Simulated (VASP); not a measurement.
Level of theory: PBE GGA, VASP's PBE PAW potentials (set 64) (plane waves; VASP 6.6.1).

Input for VASP

**POSCAR**
```
AlSi63
1.0
 10.9370747000   0.0000000000   0.0000000000
  0.0000000000  10.9370747000   0.0000000000
  0.0000000000   0.0000000000  10.9370747000
Si Al
63 1
direct
  0.4998405207   0.9993387722   0.9997204929
  0.6252499418   0.1250133188   0.1250374295
  0.7499772726   0.2495065011   0.9998290659
  0.8758621979   0.3756169284   0.1249677098
  0.7499164083   0.9995126157   0.2499096282
  0.8759514955   0.1249969330   0.3754150482
  0.9999029267   0.9993927874   0.9996207396
  0.1252230175   0.1257244397   0.1255432483
  0.2500396864   0.2497012611   0.0000297324
  0.3755976347   0.3756744316   0.1257957664
  0.4999409110   0.4995006292   0.9996874478
  0.6249527231   0.6250805231   0.1254958000
  0.7497018938   0.7494159535   0.9998537172
  0.8750095502   0.8755829655   0.1255929391
  0.2501168890   0.0000250917   0.2499952254
  0.3756388980   0.1260975826   0.3758009536
  0.5006955103   0.2486620225   0.2488645187
  0.6291014419   0.3728979728   0.3723858556
  0.7511391006   0.4987292223   0.2484433044
  0.8749814367   0.6251346556   0.3755340038
  0.4999175529   0.9994319619   0.4997317551
  0.6247189338   0.1258645622   0.6248838978
  0.7510377034   0.2482926892   0.4988482228
  0.8750909067   0.3754016231   0.6250131487
  0.7495757807   0.9998637715   0.7494592714
  0.8750280907   0.1256468636   0.8754132169
  0.9997643966   0.4989315901   0.9998253443
  0.1244552992   0.6259793243   0.1249925932
  0.2500008297   0.7496156211   0.9998362536
  0.3748740896   0.8765621236   0.1249679905
  0.0001144262   0.2496346355   0.2497849471
  0.1254239295   0.3756813697   0.3756420331
  0.2491935998   0.4996816977   0.2488840766
  0.3712091819   0.6303900907   0.3719342737
  0.4995985176   0.7504241104   0.2485554492
  0.6249746353   0.8754100241   0.3755040587
  0.9997081951   0.9992253477   0.4992976332
  0.1243878106   0.1248817822   0.6256895569
  0.2490036463   0.2485473971   0.5001615645
  0.3708420933   0.3724101054   0.6304302172
  0.6295038826   0.6303134465   0.6305590657
  0.7504526743   0.7499782197   0.4998540910
  0.8756392578   0.8763637265   0.6259100333
  0.2500562358   0.9995354061   0.7496661944
  0.3749166223   0.1249157319   0.8763904294
  0.4993956286   0.2482852368   0.7507823741
  0.6249307713   0.3753174075   0.8754893105
  0.7507665105   0.4992452049   0.7505389444
  0.8759663816   0.6261439297   0.8763102104
  0.9997935455   0.7495941199   0.2499981048
  0.1244593616   0.8766196539   0.3752850482
  0.9999102427   0.4995121124   0.4997237956
  0.1251001844   0.6252250034   0.6251132909
  0.2486725634   0.7506311625   0.4991361152
  0.3751671704   0.8755681593   0.6251763278
  0.9998688630   0.2496187918   0.7497563117
  0.1242102192   0.3755034830   0.8766291373
  0.2482334814   0.4989062209   0.7512684591
  0.3750406233   0.6252635411   0.8756397204
  0.4999237679   0.7503499943   0.7506767354
  0.6255378473   0.8765402959   0.8762994837
  0.9999877490   0.7494041208   0.7494320528
  0.1252433575   0.8755428080   0.8753239425
  0.4993039830   0.4982049247   0.4993686900
```

### INCAR
```
! general
SYSTEM     = AlSi63
PREC       = Normal
ENCUT      = 400
LREAL      = Auto
LASPH      = T
ISYM       = 0
NELECT     = 253.0

! electronic loop
EDIFF      = 1E-6
NELM       = 100
NELMIN     = 4
ALGO       = Fast

! smearing
ISMEAR     = 0
SIGMA      = 0.05

! functional
GGA        = PE

! spin
ISPIN      = 2
MAGMOM     = 64*0.0156
NUPDOWN    = 1

! output
LWAVE      = T
LCHARG     = F
LORBIT     = 11

! other
LHYPERFINE = T
```

KPOINTS:
```
kpoints
0
gamma
  1 1 1
```

POTCAR, in this order: Si Al (PBE.64 set). Program: vasp_gam. Read from the step before: WAVECAR.

Output of the run:

OUTCAR:
```
 ion  position               nearest neighbor table
   1  0.500  0.999  1.000-  61 2.35  30 2.36  45 2.36   2 2.38
   2  0.625  0.125  0.125-  17 2.35   3 2.36   5 2.37   1 2.38
   3  0.750  0.250  1.000-  26 2.36   2 2.36  47 2.37   4 2.38
   4  0.876  0.376  0.125-  19 2.34  27 2.35  31 2.37   3 2.38
   5  0.750  1.000  0.250-  14 2.36  36 2.37   2 2.37   6 2.38
   6  0.876  0.125  0.375-  23 2.35  37 2.36  31 2.36   5 2.38
   7  1.000  0.999  1.000-  63 2.36  14 2.37  26 2.37   8 2.38
   8  0.125  0.126  0.126-  31 2.36   9 2.36  15 2.37   7 2.38
   9  0.250  0.250  0.000-  45 2.36   8 2.36  57 2.37  10 2.38
  10  0.376  0.376  0.126-  33 2.36  11 2.36  17 2.37   9 2.38
  11  0.500  0.500  1.000-  47 2.36  10 2.36  59 2.37  12 2.38
  12  0.625  0.625  0.125-  35 2.36  13 2.37  19 2.37  11 2.38
  13  0.750  0.749  1.000-  49 2.36  12 2.37  61 2.37  14 2.38
  14  0.875  0.876  0.126-   5 2.36   7 2.37  50 2.37  13 2.38
  15  0.250  0.000  0.250-  30 2.36  51 2.36   8 2.37  16 2.38
  16  0.376  0.126  0.376-  39 2.36  17 2.37  21 2.37  15 2.38
  17  0.501  0.249  0.249-   2 2.35  16 2.37  10 2.37  18 2.38
  18  0.629  0.373  0.372-  19 2.35  23 2.36  17 2.38  64 2.41
  19  0.751  0.499  0.248-   4 2.34  18 2.35  12 2.37  20 2.38
  20  0.875  0.625  0.376-  42 2.36  52 2.37  50 2.37  19 2.38
  21  0.500  0.999  0.500-  36 2.36  55 2.36  16 2.37  22 2.38
  22  0.625  0.126  0.625-  46 2.36  23 2.37  25 2.37  21 2.38
  23  0.751  0.248  0.499-   6 2.35  18 2.36  22 2.37  24 2.38
  24  0.875  0.375  0.625-  48 2.36  52 2.36  56 2.37  23 2.38
...
```

**OSZICAR**
```
       N       E                     dE             d eps       ncg     rms          rms(c)
DAV:   1    -0.349534606332E+03   -0.34953E+03   -0.10633E-05   752   0.762E-03    0.341E-03
RMM:   2    -0.349534606149E+03    0.18292E-06   -0.17123E-06   403   0.260E-03    0.134E-03
RMM:   3    -0.349534606121E+03    0.27918E-07   -0.63776E-07   427   0.136E-03    0.729E-04
RMM:   4    -0.349534606137E+03   -0.15676E-07   -0.16259E-07   250   0.735E-04
   1 F= -.34953461E+03 E0= -.34951726E+03  d E =-.346973E-01  mag=     1.0000
```

File OUTCAR:
```
------------------------ aborting loop because EDIFF is reached ----------------------------------------
  FORCE on cell =-STRESS in cart. coord.  units (eV):
  Direction    XX          YY          ZZ          XY          YZ          ZX
  --------------------------------------------------------------------------------------
  Total      -10.1670544    -10.5991634    -10.3106898     -4.0381454     -0.9726813     -5.8372427
  in kB      -12.4509415    -12.9801178    -12.6268426     -4.9452585     -1.1911806     -7.1484979
  external PRESSURE =     -12.6859673 kB  Pullay stress =       0.0000000 kB
  volume of cell :     1308.29
      direct lattice vectors                 reciprocal lattice vectors
    10.937074700  0.000000000  0.000000000     0.091432127  0.000000000  0.000000000
     0.000000000 10.937074700  0.000000000     0.000000000  0.091432127  0.000000000
     0.000000000  0.000000000 10.937074700     0.000000000  0.000000000  0.091432127
 POSITION                                       TOTAL-FORCE (eV/Angst)
 -----------------------------------------------------------------------------------
      5.46679     10.92984     10.93402        -0.002963     -0.001775     -0.001860
      6.83841      1.36728      1.36754         0.004890     -0.000997     -0.001570
      8.20256      2.72887     10.93521        -0.001983      0.005048     -0.004326
      9.57937      4.10815      1.36678         0.005783     -0.004740     -0.001544
      8.20189     10.93174      2.73328         0.000711     -0.001522     -0.005003
      9.58035      1.36710      4.10594         0.002050      0.000889      0.000926
     10.93601     10.93043     10.93293        -0.000071      0.001622      0.002446
      1.36957      1.37506      1.37308        -0.003765     -0.003690     -0.000837
      2.73470      2.73100      0.00033         0.000859      0.002553      0.000510
      4.10794      4.10878      1.37584         0.005063      0.000607      0.006405
      5.46789      5.46308     10.93366         0.000596      0.000426     -0.003426
      6.83515      6.83655      1.37256         0.000972     -0.003355      0.005815
      8.19955      8.19642     10.93547        -0.001046      0.003407      0.005827
      9.57004      9.57632      1.37362         0.007601      0.010013      0.000201
      2.73555      0.00027      2.73422         0.000085      0.001451     -0.000199
      4.10839      1.37914      4.11016         0.002437     -0.002888      0.002785
      5.47614      2.71964      2.72185         0.001126      0.003867      0.002955
      6.88053      4.07841      4.07281         0.006006     -0.006112      0.001548
      8.21526      5.45464      2.71724        -0.004525     -0.004944     -0.001799
      9.56974      6.83714      4.10724         0.000479     -0.005202     -0.003067
      5.46764     10.93086      5.46560         0.001040     -0.002135     -0.001819
      6.83260      1.37659      6.83440         0.004154      0.003481     -0.002087
      8.21416      2.71560      5.45594        -0.003133      0.003122     -0.007828
      9.57093      4.10580      6.83582        -0.007340     -0.009913     -0.001845
      8.19817     10.93558      8.19689        -0.001089      0.005350      0.001749
      9.57025      1.37421      9.57446         0.005329     -0.000477      0.013319
     10.93450      5.45685     10.93516        -0.002508      0.008924     -0.004741
      1.36118      6.84638      1.36705         0.001311      0.001826      0.004547
      2.73428      8.19860     10.93528        -0.000018     -0.001035     -0.005270
      4.10003      9.58703      1.36678         0.001865     -0.001850      0.003552
      0.00125      2.73027      2.73192         0.003326     -0.000169      0.000481
      1.37177      4.10886      4.10842         0.005745     -0.005820      0.004840
      2.72545      5.46506      2.72206         0.004396      0.008667      0.006663
      4.05994      6.89462      4.06787         0.009902     -0.011087      0.018099
      5.46415      8.20744      2.71847        -0.005758     -0.001321     -0.000652
      6.83539      9.57442      4.10692        -0.001141     -0.002047     -0.006985
     10.93388     10.92860      5.46086         0.000308      0.004059      0.001854
      1.36044      1.36584      6.84321         0.000135      0.006560      0.010348
      2.72337      2.71838      5.47030         0.008767      0.011888      0.002878
      4.05593      4.07308      6.89506         0.014384     -0.000393     -0.001308
      6.88493      6.89379      6.89647        -0.011194     -0.009425     -0.008579
      8.20776      8.20257      5.46694        -0.006448     -0.003011     -0.005319
      9.57693      9.58486      6.84562        -0.001084      0.000801      0.004387
      2.73488     10.93199      8.19916        -0.003036      0.000005      0.001493
      4.10049      1.36621      9.58515         0.001088      0.002571      0.003674
      5.46193      2.71551      8.21136        -0.009095      0.012197     -0.009051
      6.83491      4.10487      9.57529         0.001678     -0.003323     -0.005709
      8.21119      5.46028      8.20870        -0.009122      0.001924     -0.008970
      9.58051      6.84818      9.58427        -0.004427     -0.002083     -0.002340
     10.93482      8.19837      2.73425        -0.004089     -0.001885     -0.002115
      1.36122      9.58765      4.10452        -0.000150      0.001073      0.006091
     10.93609      5.46320      5.46552        -0.001416     -0.000780     -0.000515
      1.36823      6.83813      6.83691         0.007553     -0.005074      0.002648
      2.71975      8.20971      5.45909        -0.003914      0.001873     -0.001766
      4.10323      9.57615      6.83760        -0.004356     -0.006161      0.002313
     10.93564      2.73010      8.20014        -0.006111      0.004117     -0.000220
      1.35850      4.10691      9.58776         0.000933     -0.004462      0.000932
      2.71495      5.45657      8.21668         0.005045      0.000864     -0.007095
      4.10185      6.83855      9.57694        -0.005606     -0.002903     -0.001867
      5.46770      8.20663      8.21021        -0.006919     -0.008554     -0.007845
      6.84155      9.58679      9.58415        -0.002446     -0.006984      0.000664
     10.93694      8.19629      8.19659         0.003313      0.002378      0.004273
      1.36980      9.57588      9.57348        -0.001992      0.005683      0.009314
      5.46092      5.44890      5.46163        -0.002185      0.008874     -0.015982
 -----------------------------------------------------------------------------------
    total drift:                               -0.017130      0.067484      0.065823
  FREE ENERGIE OF THE ION-ELECTRON SYSTEM (eV)
  ---------------------------------------------------
  free  energy   TOTEN  =      -349.5346061369 eV

  energy  without entropy=     -349.4999088703  energy(sigma->0) =     -349.51725750

 total charge

# of ion       s       p       d       tot
------------------------------------------
    1        0.742   0.940   0.000   1.682
    2        0.741   0.936   0.000   1.677
    3        0.739   0.935   0.000   1.674
    4        0.740   0.940   0.000   1.680
    5        0.739   0.935   0.000   1.674
    6        0.741   0.938   0.000   1.679
    7        0.739   0.934   0.000   1.673
    8        0.740   0.934   0.000   1.674
    9        0.739   0.935   0.000   1.674
   10        0.739   0.935   0.000   1.674
   11        0.739   0.938   0.000   1.676
   12        0.739   0.935   0.000   1.674
   13        0.739   0.935   0.000   1.674
   14        0.740   0.933   0.000   1.673
   15        0.739   0.934   0.000   1.674
   16        0.739   0.935   0.000   1.674
   17        0.740   0.933   0.000   1.673
   18        0.747   0.955   0.000   1.702
   19        0.739   0.937   0.000   1.677
   20        0.739   0.935   0.000   1.674
...
```
(Selected blocks of OUTCAR.)

The cell is charged, with a uniform compensating background.  The supercell is sampled at Γ alone, which is coarse: total energies, pressure and levels can be off, energies of defects by several tenths of an eV.

The cell is a supercell with a defect, built from Si (diamond): Al_Si, charge +2. Aluminium is an acceptor in silicon, so this charge isn't a true charge state of the defect: it leaves three holes at the top of the valence band, largely spread over the cell and partly occupied through the smearing.
